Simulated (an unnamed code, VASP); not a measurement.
# SnSe in two plane-wave programs

One calculation is typed for both programs; each brings its own data sets and cutoff. How far apart do they land? The cell is generated by rule, not measured, and may not be a known phase. The cell is taken from a series of runs on this material, whose earlier steps may have relaxed or scaled it; both programs get it as it stands.

Program: the unnamed code. Level of theory: plane waves, with VASP 6.6.1 beside it; zone-centre phonons at PBEsol. Results are calculated unless marked as measured.

The structure was built from a prototype and need not be the compound's stable phase.

### 1. Starting point

It takes space group P6_3/mmc (No. 194, hexagonal). Conventional cell: a = 4.050 Å, b = 4.050 Å, c = 7.483 Å, α = 90.00°, β = 90.00°, γ = 120.00°. Nearest to Sn lie 6 Se at 2.99 Å. Se has 6 Sn at 2.99 Å nearest. Farther neighbours and most contacts between anions are not listed.

### 2. VASP: zone-centre phonons, PBEsol

Second derivatives magnify differences that forces hide, and they need a tight electronic threshold.

Lines of VASP's logs that name or quote its potential files are left out.

The input, INCAR:

```
SYSTEM = SnSe
PREC = Accurate
ENCUT = 500
EDIFF = 1E-08
NELM = 120
ISMEAR = 1
SIGMA = 0.15
LREAL = .FALSE.
ALGO = Normal
GGA = PS
NBANDS = 26
LORBIT = 11
LWAVE = .FALSE.
LCHARG = .FALSE.
ISIF = 2
IBRION = 8
LASPH = .TRUE.
GGA_COMPAT = .FALSE.
KPAR = 2
```

The input, POSCAR:

```
SnSe
1.0
    4.0504713897      0.0000000000      0.0000000000
   -2.0252356948      3.5078111208      0.0000000000
    0.0000000000      0.0000000000      7.4834768868
Sn Se
2 2
Direct
    0.0000000000      0.0000000000      0.5000000000
    0.0000000000      0.0000000000      0.0000000000
    0.3333333333      0.6666666667      0.7500000000
    0.6666666667      0.3333333333      0.2500000000
```

The input, KPOINTS:

```
Automatic mesh
0
Gamma
12 12 6
0 0 0
```

PAW data sets: Sn_d and Se (PBE family, release 64).

Launch:

```sh
mpirun -np 2 vasp_std
```

Numbers of over 12 decimals in the logs are rounded to 6 here.

Log:

```text
[banner, memory and clock lines left out]
running    2 mpi-ranks, on    1 nodes
 distrk:  each k-point on    1 cores,    2 groups
 distr:  one band on    1 cores,    1 groups

 POSCAR found type information on POSCAR SnSe
 POSCAR found :  2 types and       4 ions
|                                                                             |
|               ----> ADVICE to this user running VASP <----                  |
|                                                                             |
|     You enforced a specific xc type in the INCAR file but a different       |
|     [... a line on the potential file left out ...]
|     I HOPE YOU KNOW WHAT YOU ARE DOING!                                     |
|                                                                             |

 LDA part: xc-table for (Slater+PW92), standard interpolation
 POSCAR, INCAR and KPOINTS ok, starting setup
 FFT: planning ... GRIDC
 FFT: planning ... GRID_SOFT
 FFT: planning ... GRID
 WAVECAR not read
 entering main loop
       N       E                     dE             d eps       ncg     rms          rms(c)
DAV:   1     0.344218494707E+03    0.34422E+03   -0.18888E+04  3986   0.190E+03
DAV:   2     0.282504501904E+02   -0.31597E+03   -0.30994E+03  4042   0.466E+02
DAV:   3    -0.159798684384E+02   -0.44230E+02   -0.43173E+02  4936   0.156E+02
DAV:   4    -0.179804618168E+02   -0.20006E+01   -0.19785E+01  4518   0.342E+01
DAV:   5    -0.180390433936E+02   -0.58582E-01   -0.58539E-01  5782   0.615E+00    0.450E+00
DAV:   6    -0.176960901783E+02    0.34295E+00   -0.82551E-01  5262   0.556E+00    0.271E+00
DAV:   7    -0.176898381340E+02    0.62520E-02   -0.18368E-01  4676   0.183E+00    0.112E+00
DAV:   8    -0.176884577252E+02    0.13804E-02   -0.21394E-02  4604   0.106E+00    0.160E-01
DAV:   9    -0.176881753636E+02    0.28236E-03   -0.27446E-03  4810   0.361E-01    0.538E-02
DAV:  10    -0.176882196986E+02   -0.44335E-04   -0.25572E-04  4572   0.967E-02    0.260E-02
DAV:  11    -0.176882283663E+02   -0.86677E-05   -0.49504E-05  5382   0.503E-02    0.710E-03
DAV:  12    -0.176882278320E+02    0.53432E-06   -0.64607E-06  4382   0.139E-02    0.320E-03
DAV:  13    -0.176882277302E+02    0.10180E-06   -0.55254E-07  4324   0.580E-03    0.947E-04
DAV:  14    -0.176882276966E+02    0.33617E-07   -0.48065E-08  4936   0.244E-03    0.510E-04
DAV:  15    -0.176882276769E+02    0.19651E-07   -0.44357E-09  2256   0.608E-04    0.154E-04
DAV:  16    -0.176882276833E+02   -0.63483E-08   -0.16083E-09  2146   0.331E-04
   1 F= -.17688228E+02 E0= -.17688010E+02  d E =-.651805E-03
 Linear response reoptimize wavefunctions to high precision
DAV:   1    -0.176882276872E+02   -0.39472E-08   -0.74895E-10  2166   0.203E-04
DAV:   2    -0.176882276872E+02    0.70941E-10   -0.19527E-10  2128   0.140E-04
 Linear response DOF=           4
 Linear response progress:
  Degree of freedom:   1/  4
       N       E                     dE             d eps       ncg     rms          rms(c)
RMM:   1    -0.212988498402E+00   -0.21299E+00    0.32516E-01 15740   0.915E+00
RMM:   2    -0.217988912276E+00   -0.50004E-02   -0.13215E-02 22322   0.777E-01    0.480E-02
RMM:   3    -0.217885624170E+00    0.10329E-03   -0.10614E-03 23556   0.220E-01    0.199E-02
RMM:   4    -0.217714370462E+00    0.17125E-03   -0.68956E-05 24097   0.616E-02    0.107E-02
RMM:   5    -0.217647513502E+00    0.66857E-04   -0.60349E-06 24058   0.208E-02    0.388E-03
RMM:   6    -0.217635599615E+00    0.11914E-04   -0.10876E-06 24513   0.704E-03    0.985E-04
RMM:   7    -0.217643770468E+00   -0.81709E-05    0.26679E-07 25919   0.272E-03    0.307E-04
RMM:   8    -0.217642529303E+00    0.12412E-05    0.74848E-07 24687   0.105E-03    0.120E-04
RMM:   9    -0.217643043510E+00   -0.51421E-06   -0.35302E-08 25822   0.467E-04    0.199E-05
RMM:  10    -0.217643098228E+00   -0.54718E-07    0.10977E-07 26171   0.222E-04    0.756E-06
RMM:  11    -0.217643178820E+00   -0.80592E-07    0.30641E-08 26438   0.123E-04    0.814E-06
RMM:  12    -0.217643310927E+00   -0.13211E-06    0.35442E-08 25876   0.771E-05    0.166E-06
RMM:  13    -0.217643308336E+00    0.25911E-08    0.18440E-08 25190   0.528E-05    0.953E-07
 first order change of Fermi-energy   0.25101E-04
 force on displaced ion       1 direction 1 :  -1.216   0.000   0.000
 Linear response progress:
  Degree of freedom:   2/  4
       N       E                     dE             d eps       ncg     rms          rms(c)
RMM:   1    -0.228078221501E+00   -0.22808E+00    0.29422E-01  6593   0.878E+00
RMM:   2    -0.232597175727E+00   -0.45190E-02   -0.14390E-02  9227   0.813E-01    0.806E-02
RMM:   3    -0.232382515383E+00    0.21466E-03   -0.21232E-03  9704   0.233E-01    0.482E-02
RMM:   4    -0.232181094021E+00    0.20142E-03   -0.14204E-04  9869   0.658E-02    0.262E-02
RMM:   5    -0.232120977427E+00    0.60117E-04   -0.11361E-04  9825   0.280E-02    0.647E-03
RMM:   6    -0.232142869635E+00   -0.21892E-04   -0.74082E-05 10337   0.913E-03    0.234E-03
RMM:   7    -0.232166727973E+00   -0.23858E-04   -0.80607E-05 10313   0.383E-03    0.788E-04
RMM:   8    -0.232158555454E+00    0.81725E-05   -0.20391E-05 10133   0.148E-03    0.301E-04
RMM:   9    -0.232160523920E+00   -0.19685E-05   -0.17989E-05 10596   0.576E-04    0.470E-05
RMM:  10    -0.232159591424E+00    0.93250E-06   -0.61404E-06 10760   0.246E-04    0.281E-05
RMM:  11    -0.232159820271E+00   -0.22885E-06   -0.58524E-06 10700   0.118E-04    0.536E-06
RMM:  12    -0.232159460349E+00    0.35992E-06   -0.17890E-06 10813   0.676E-05    0.321E-06
RMM:  13    -0.232159412153E+00    0.48196E-07   -0.11851E-06 10843   0.460E-05    0.965E-07
RMM:  14    -0.232159384599E+00    0.27554E-07   -0.85262E-07 10286   0.357E-05    0.519E-07
RMM:  15    -0.232159335672E+00    0.48927E-07   -0.31197E-07  8448   0.309E-05    0.286E-07
RMM:  16    -0.232159324739E+00    0.10934E-07   -0.21101E-07  6443   0.287E-05    0.199E-07
RMM:  17    -0.232159313090E+00    0.11648E-07   -0.82881E-08  5696   0.278E-05    0.148E-07
RMM:  18    -0.232159311520E+00    0.15703E-08   -0.67517E-08  5253   0.273E-05    0.106E-07
 first order change of Fermi-energy   0.35172E-04
 force on displaced ion       1 direction 3 :  -0.000   0.000  -4.714
 Linear response progress:
  Degree of freedom:   3/  4
       N       E                     dE             d eps       ncg     rms          rms(c)
RMM:   1    -0.821407827116E-01   -0.82141E-01    0.83561E-02 31255   0.111E+00
RMM:   2    -0.814774047001E-01    0.66338E-03   -0.24340E-03 24521   0.216E-01    0.555E-02
RMM:   3    -0.816944041158E-01   -0.21700E-03   -0.19626E-04 28566   0.667E-02    0.278E-02
RMM:   4    -0.819291972342E-01   -0.23479E-03   -0.25230E-05 28235   0.299E-02    0.579E-03
RMM:   5    -0.819600390776E-01   -0.30842E-04   -0.53851E-08 29379   0.834E-03    0.320E-03
RMM:   6    -0.819502232187E-01    0.98159E-05   -0.13919E-06 29220   0.216E-03    0.121E-03
RMM:   7    -0.819506423152E-01   -0.41910E-06   -0.13986E-06 30561   0.695E-04    0.349E-04
RMM:   8    -0.819501458697E-01    0.49645E-06    0.89715E-07 31053   0.254E-04    0.521E-05
RMM:   9    -0.819501261212E-01    0.19748E-07    0.30300E-07 30915   0.776E-05    0.888E-06
RMM:  10    -0.819500028514E-01    0.12327E-06    0.17524E-07 31214   0.368E-05    0.320E-06
RMM:  11    -0.819500221514E-01   -0.19300E-07   -0.71414E-08 30159   0.228E-05    0.181E-06
RMM:  12    -0.819500197943E-01    0.23571E-08    0.14854E-08 24089   0.177E-05    0.605E-07
 first order change of Fermi-energy  -0.23604E-04
 force on displaced ion       3 direction 1 :  -2.274  -0.001   0.000
 Linear response progress:
  Degree of freedom:   4/  4
       N       E                     dE             d eps       ncg     rms          rms(c)
RMM:   1    -0.100516905678E+00   -0.10052E+00    0.10166E-01 13106   0.115E+00
RMM:   2    -0.992320261824E-01    0.12849E-02   -0.31364E-03  8256   0.328E-01    0.738E-02
RMM:   3    -0.992444170069E-01   -0.12391E-04    0.29066E-04  8683   0.143E-01    0.332E-02
RMM:   4    -0.993439736717E-01   -0.99557E-04    0.71686E-04  8962   0.463E-02    0.132E-02
RMM:   5    -0.994786023904E-01   -0.13463E-03    0.12471E-04  9443   0.203E-02    0.404E-03
RMM:   6    -0.994896939147E-01   -0.11092E-04    0.11972E-05  8911   0.916E-03    0.121E-03
RMM:   7    -0.994919511289E-01   -0.22572E-05    0.13410E-06  9785   0.266E-03    0.339E-04
RMM:   8    -0.994928698492E-01   -0.91872E-06    0.21854E-06  9639   0.932E-04    0.921E-05
RMM:   9    -0.994930493633E-01   -0.17951E-06    0.16668E-06  9601   0.481E-04    0.329E-05
RMM:  10    -0.994930212105E-01    0.28153E-07    0.11161E-07  9835   0.179E-04    0.219E-05
RMM:  11    -0.994930106789E-01    0.10532E-07    0.12303E-07 10232   0.766E-05    0.119E-05
RMM:  12    -0.994930283125E-01   -0.17634E-07    0.11536E-07  9588   0.535E-05    0.477E-06
RMM:  13    -0.994930278035E-01    0.50907E-09    0.10681E-07  9893   0.345E-05    0.181E-06
RMM:  14    -0.994930337741E-01   -0.59706E-08    0.84695E-08  8514   0.284E-05    0.107E-06
 first order change of Fermi-energy   0.12371E-04
 force on displaced ion       3 direction 3 :   0.000   0.000  -2.473
 Linear response finished
```

Parts of OUTCAR (step 2):

```text
ion  position               nearest neighbor table
   1  0.000  0.000  0.500-   3 2.99   4 2.99   3 2.99   4 2.99   4 2.99   3 2.99   2 3.74   2 3.74

  LATTYP: Found a hexagonal cell.
 ALAT       =     4.0504713897
 C/A-ratio  =     1.8475570290

 Subroutine GETGRP returns: Found 24 space group operations
 (whereof 12 operations were pure point group operations)

The static configuration has the point symmetry D_3d.
 The point group associated with its full space group is D_6h.

 Found     76 irreducible k-points:

   k-points           NKPTS =     76   k-points in BZ     NKDIM =     76   number of bands    NBANDS=     26

   dimension x,y,z NGX =    30 NGY =   30 NGZ =   56
   dimension x,y,z NGXF=    60 NGYF=   60 NGZF=  112

   ENCUT  =  500.0 eV  36.75 Ry    6.06 a.u.   7.38  7.38 13.64*2*pi/ulx,y,z

   NELECT =      40.0000    total number of electrons

 k-points in reciprocal lattice and weights: Automatic mesh
   0.00000000  0.00000000  0.00000000       0.001
   0.08333333  0.00000000  0.00000000       0.007
   0.16666667  0.00000000  0.00000000       0.007
   0.25000000  0.00000000  0.00000000       0.007
   0.33333333  0.00000000  0.00000000       0.007
   0.41666667  0.00000000  0.00000000       0.007
   0.50000000  0.00000000  0.00000000       0.003
   0.08333333  0.08333333  0.00000000       0.007
   0.16666667  0.08333333  0.00000000       0.014
[...]
0.33333333  0.25000000  0.50000000       0.014
   0.33333333  0.33333333  0.50000000       0.002

 average (electrostatic) potential at core
       1-101.2273       2-101.2273       3 -52.5478       4 -52.5478

  Total        0.0101698      0.0101698      0.0311609      0.0000000     -0.0000000      0.0000000
  in kB        0.1532427      0.1532427      0.4695425      0.0000000     -0.0000000      0.0000000
  external PRESSURE =       0.2586760 kB  Pullay stress =       0.0000000 kB

  energy-cutoff  :      500.00
  volume of cell :      106.33
      direct lattice vectors                 reciprocal lattice vectors
     4.050471390  0.000000000  0.000000000     0.246884845  0.142539032  0.000000000
    -2.025235695  3.507811121  0.000000000     0.000000000  0.285078063  0.000000000
     0.000000000  0.000000000  7.483476887     0.000000000  0.000000000  0.133627726

 POSITION                                       TOTAL-FORCE (eV/Angst)
 -----------------------------------------------------------------------------------
      0.00000      0.00000      3.74174         0.000000      0.000000      0.000000
      0.00000      0.00000      0.00000         0.000000      0.000000      0.000000
     -0.00000      2.33854      5.61261        -0.000000      0.000000     -0.000000
      2.02524      1.16927      1.87087         0.000000     -0.000000     -0.000000
 -----------------------------------------------------------------------------------
    total drift:                                0.000000     -0.000000      0.000000

 Eigenvectors and eigenvalues of the dynamical matrix
 ----------------------------------------------------

   1 f  =    4.484637 THz    28.177804 2PiTHz  149.591379 cm-1    18.546959 meV
             X         Y         Z           dx          dy          dz
      0.000000  0.000000  3.741738    -0.000000   -0.000000   -0.707107
      0.000000  0.000000  0.000000     0.000000    0.000000    0.707107
     -0.000000  2.338541  5.612608     0.000000   -0.000000   -0.000000
      2.025236  1.169270  1.870869    -0.000000   -0.000000   -0.000000

   2 f  =    4.043357 THz    25.405162 2PiTHz  134.871876 cm-1    16.721974 meV
             X         Y         Z           dx          dy          dz
      0.000000  0.000000  3.741738    -0.000000    0.000000    0.000000
      0.000000  0.000000  0.000000    -0.000000    0.000000    0.000000
     -0.000000  2.338541  5.612608    -0.000000    0.000000    0.707107
      2.025236  1.169270  1.870869     0.000000   -0.000000   -0.707107

   3 f  =    3.190159 THz    20.044361 2PiTHz  106.412254 cm-1    13.193432 meV
             X         Y         Z           dx          dy          dz
      0.000000  0.000000  3.741738     0.000000    0.000000    0.000000
      0.000000  0.000000  0.000000     0.000000    0.000000    0.000000
     -0.000000  2.338541  5.612608    -0.407937   -0.577571    0.000000
      2.025236  1.169270  1.870869     0.407937    0.577571   -0.000000

   4 f  =    3.190159 THz    20.044361 2PiTHz  106.412254 cm-1    13.193432 meV
             X         Y         Z           dx          dy          dz
      0.000000  0.000000  3.741738     0.000000    0.000000    0.000000
      0.000000  0.000000  0.000000     0.000000    0.000000    0.000000
     -0.000000  2.338541  5.612608    -0.577571    0.407937   -0.000000
      2.025236  1.169270  1.870869     0.577571   -0.407937    0.000000

   5 f  =    2.547338 THz    16.005394 2PiTHz   84.970033 cm-1    10.534937 meV
             X         Y         Z           dx          dy          dz
      0.000000  0.000000  3.741738    -0.257670   -0.364833    0.000000
      0.000000  0.000000  0.000000    -0.257670   -0.364833    0.000000
     -0.000000  2.338541  5.612608     0.316242    0.447765    0.000000
      2.025236  1.169270  1.870869     0.316242    0.447765   -0.000000

   6 f  =    2.547338 THz    16.005394 2PiTHz   84.970033 cm-1    10.534937 meV
             X         Y         Z           dx          dy          dz
      0.000000  0.000000  3.741738    -0.364833    0.257670    0.000000
      0.000000  0.000000  0.000000    -0.364833    0.257670    0.000000
     -0.000000  2.338541  5.612608     0.447765   -0.316242   -0.000000
      2.025236  1.169270  1.870869     0.447765   -0.316242    0.000000

   7 f  =    1.554478 THz     9.767072 2PiTHz   51.851797 cm-1     6.428801 meV
             X         Y         Z           dx          dy          dz
      0.000000  0.000000  3.741738     0.407922    0.577581   -0.000000
      0.000000  0.000000  0.000000    -0.407922   -0.577581    0.000000
     -0.000000  2.338541  5.612608     0.000000   -0.000000   -0.000000
      2.025236  1.169270  1.870869     0.000000   -0.000000    0.000000

   8 f  =    1.554478 THz     9.767072 2PiTHz   51.851797 cm-1     6.428801 meV
             X         Y         Z           dx          dy          dz
      0.000000  0.000000  3.741738     0.577581   -0.407922    0.000000
      0.000000  0.000000  0.000000    -0.577581    0.407922   -0.000000
     -0.000000  2.338541  5.612608     0.000000    0.000000    0.000000
      2.025236  1.169270  1.870869     0.000000    0.000000   -0.000000

   9 f  =    0.003019 THz     0.018968 2PiTHz    0.100696 cm-1     0.012485 meV
             X         Y         Z           dx          dy          dz
      0.000000  0.000000  3.741738     0.000000   -0.000000    0.546948
      0.000000  0.000000  0.000000     0.000000   -0.000000    0.546948
     -0.000000  2.338541  5.612608     0.000000   -0.000000    0.448160
      2.025236  1.169270  1.870869     0.000000   -0.000000    0.448160

  10 f/i=    0.001195 THz     0.007507 2PiTHz    0.039853 cm-1     0.004941 meV
             X         Y         Z           dx          dy          dz
      0.000000  0.000000  3.741738    -0.012249    0.548045    0.000000
      0.000000  0.000000  0.000000    -0.012249    0.548045    0.000000
     -0.000000  2.338541  5.612608    -0.009981    0.446539    0.000000
      2.025236  1.169270  1.870869    -0.009981    0.446539    0.000000

  11 f/i=    0.001195 THz     0.007507 2PiTHz    0.039853 cm-1     0.004941 meV
             X         Y         Z           dx          dy          dz
      0.000000  0.000000  3.741738    -0.548045   -0.012249   -0.000000
      0.000000  0.000000  0.000000    -0.548045   -0.012249   -0.000000
     -0.000000  2.338541  5.612608    -0.446539   -0.009981   -0.000000
      2.025236  1.169270  1.870869    -0.446539   -0.009981   -0.000000

  12 f/i=    1.319893 THz     8.293134 2PiTHz   44.026898 cm-1     5.458637 meV
             X         Y         Z           dx          dy          dz
      0.000000  0.000000  3.741738    -0.000000   -0.000000    0.448160
      0.000000  0.000000  0.000000    -0.000000   -0.000000    0.448160
     -0.000000  2.338541  5.612608    -0.000000   -0.000000   -0.546948
      2.025236  1.169270  1.870869    -0.000000   -0.000000   -0.546948

 ELASTIC MODULI CONTR FROM IONIC RELAXATION (kBar)
 Direction    XX          YY          ZZ          XY          YZ          ZX
 --------------------------------------------------------------------------------
 XX        -126.9903    126.9903     -0.0000     -0.0000      0.0000      0.0000
 YY         126.9903   -126.9903     -0.0000     -0.0000      0.0000      0.0000
 ZZ          -0.0000     -0.0000     -0.0000     -0.0000      0.0000      0.0000
 XY          -0.0000     -0.0000     -0.0000   -126.9903      0.0000      0.0000
 YZ           0.0000      0.0000      0.0000      0.0000      0.0000      0.0000
 ZX           0.0000      0.0000      0.0000      0.0000      0.0000      0.0000
 --------------------------------------------------------------------------------
```

Energies printed during the response cycles are not total energies of the cell. The PAW data sets were made with PBE, which is usual practice but a small mismatch for other functionals.

[end of part 1 of 2]

[Lines on the potential files, build, host, timing and source positions are cut from VASP's logs without a mark.]

[Logs are printed without paths, hosts, clocks, repeated set-up lines and the standing remarks that a program may print on its own settings, such as how far it seeks lower states.]

[Hosts, paths, dates, database ids (printed as entryN), source tags and the programs' standing remarks are cut or masked in the printed files.]
